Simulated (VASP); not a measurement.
Calculation: RPBE GGA, VASP's PBE PAW potentials (set 64) (plane waves; VASP).

The input files of a VASP run:

**INCAR**
```
# general
SYSTEM  = Cs atom
PREC    = Normal
ENCUT   = 520
LREAL   = .FALSE.   # projection in real space or not
LASPH   = .TRUE.   # aspherical one-centre terms
ISYM    = 0

# electronic loop
EDIFF   = 1E-6   # SCF stop (eV)
NELM    = 200
ALGO    = All   # all-band CG
LMAXMIX = 4   # l cut-off of mixed one-centre charges

# smearing
ISMEAR  = 0   # Gaussian
SIGMA   = 0.01   # width (eV)

# functional
GGA     = RP

# spin
ISPIN   = 2
MAGMOM  = 1
NUPDOWN = 1

# output
LWAVE   = .FALSE.
LCHARG  = .FALSE.
LORBIT  = 10
```

### POSCAR
```
Cs atom
1
   12.0000000000     0.0000000000     0.0000000000
    0.0000000000    12.5000000000     0.0000000000
    0.0000000000     0.0000000000    13.0000000000
Cs
1
Direct
  0.0000000000   0.0000000000   0.0000000000
```

File KPOINTS:
```
Automatic mesh
0
Gamma
1 1 1
0 0 0
```

POTCAR, in this order: Cs_sv (PBE.64 set). Program: vasp_gam. Read from the step before: WAVECAR.

Output of the run:

File OSZICAR:
```
       N       E                     dE             d eps       ncg     rms           ort
SDA:   1    -0.113940863006E+00   -0.11394E+00    0.00000E+00     9   0.874E-02   0.000E+00
CGA:   2    -0.117561082961E+00   -0.36202E-02   -0.36326E-02     9   0.243E-02  -0.581E-04
CGA:   3    -0.118258731746E+00   -0.69765E-03   -0.69659E-03     9   0.777E-03   0.157E-04
CGA:   4    -0.118446992058E+00   -0.18826E-03   -0.18821E-03     9   0.358E-03   0.338E-05
CGA:   5    -0.118558164701E+00   -0.11117E-03   -0.11107E-03     9   0.122E-03   0.120E-05
CGA:   6    -0.118590648393E+00   -0.32484E-04   -0.32495E-04     9   0.327E-04  -0.559E-06
CGA:   7    -0.118599429891E+00   -0.87815E-05   -0.88332E-05     9   0.878E-05  -0.167E-05
CGA:   8    -0.118602065959E+00   -0.26361E-05   -0.27067E-05     9   0.229E-05  -0.886E-06
CGA:   9    -0.118602684144E+00   -0.61818E-06   -0.62889E-06     9   0.610E-06  -0.205E-06
   1 F= -.11860268E+00 E0= -.11860268E+00  d E =-.113529E-18  mag=     1.0000
```

OUTCAR:
```
------------------------ aborting loop because EDIFF is reached ----------------------------------------
  FORCE on cell =-STRESS in cart. coord.  units (eV):
  Direction    XX          YY          ZZ          XY          YZ          ZX
  --------------------------------------------------------------------------------------
  Total       -0.1091090     -0.0856006     -0.0654529      0.0000030     -0.0000003     -0.0000003
  in kB       -0.0896472     -0.0703319     -0.0537781      0.0000025     -0.0000002     -0.0000002
  external PRESSURE =      -0.0712524 kB  Pullay stress =       0.0000000 kB
  volume of cell :     1950.00
      direct lattice vectors                 reciprocal lattice vectors
    12.000000000  0.000000000  0.000000000     0.083333333  0.000000000  0.000000000
     0.000000000 12.500000000  0.000000000     0.000000000  0.080000000  0.000000000
     0.000000000  0.000000000 13.000000000     0.000000000  0.000000000  0.076923077
 POSITION                                       TOTAL-FORCE (eV/Angst)
 -----------------------------------------------------------------------------------
      0.00000      0.00000      0.00000        -0.000001      0.000001     -0.000007
 -----------------------------------------------------------------------------------
    total drift:                               -0.000001      0.000001     -0.000007
  FREE ENERGIE OF THE ION-ELECTRON SYSTEM (eV)
  ---------------------------------------------------
  free  energy   TOTEN  =        -0.1186026841 eV

  energy  without entropy=       -0.1186026841  energy(sigma->0) =       -0.11860268

 total charge

# of ion       s       p       d       tot
------------------------------------------
    1        1.858   4.693   0.000   6.551

 magnetization (x)

# of ion       s       p       d       tot
------------------------------------------
    1        0.032  -0.011   0.000   0.021
```
(Selected blocks of OUTCAR.)

OUTCAR:
```
 val. band max:       -2.0656307124   @ k =   0.0000   0.0000   0.0000

 cond. band min:      -1.5164517967   @ k =   0.0000   0.0000   0.0000


 Fermi energy:        -2.0038634757

 spin component 1

 k-point     1 :       0.0000    0.0000    0.0000
  band No.  band energies     occupation
      1     -26.5597      1.00000
      2     -13.3794      1.00000
      3     -13.3784      1.00000
      4     -13.3769      1.00000
      5      -2.0656      1.00000
      6      -0.6195      0.00000
      7      -0.5919      0.00000
      8      -0.5595      0.00000
      9      -0.4114      0.00000

 Fermi energy:       -13.2187072273

 spin component 2

 k-point     1 :       0.0000    0.0000    0.0000
  band No.  band energies     occupation
      1     -26.5177      1.00000
      2     -13.3035      1.00000
      3     -13.3022      1.00000
      4     -13.3004      1.00000
      5      -1.5165      0.00000
      6       0.1830      0.00000
      7       0.1908      0.00000
      8       0.2451      0.00000
      9       0.2711      0.00000
```

The atom is in its ground configuration, with one unpaired 6s electron above the filled 5s and 5p shells. Unless said otherwise, spin-orbit coupling is left out, though it shifts the bands of the heavy elements here.

The cell is a free atom in a box.
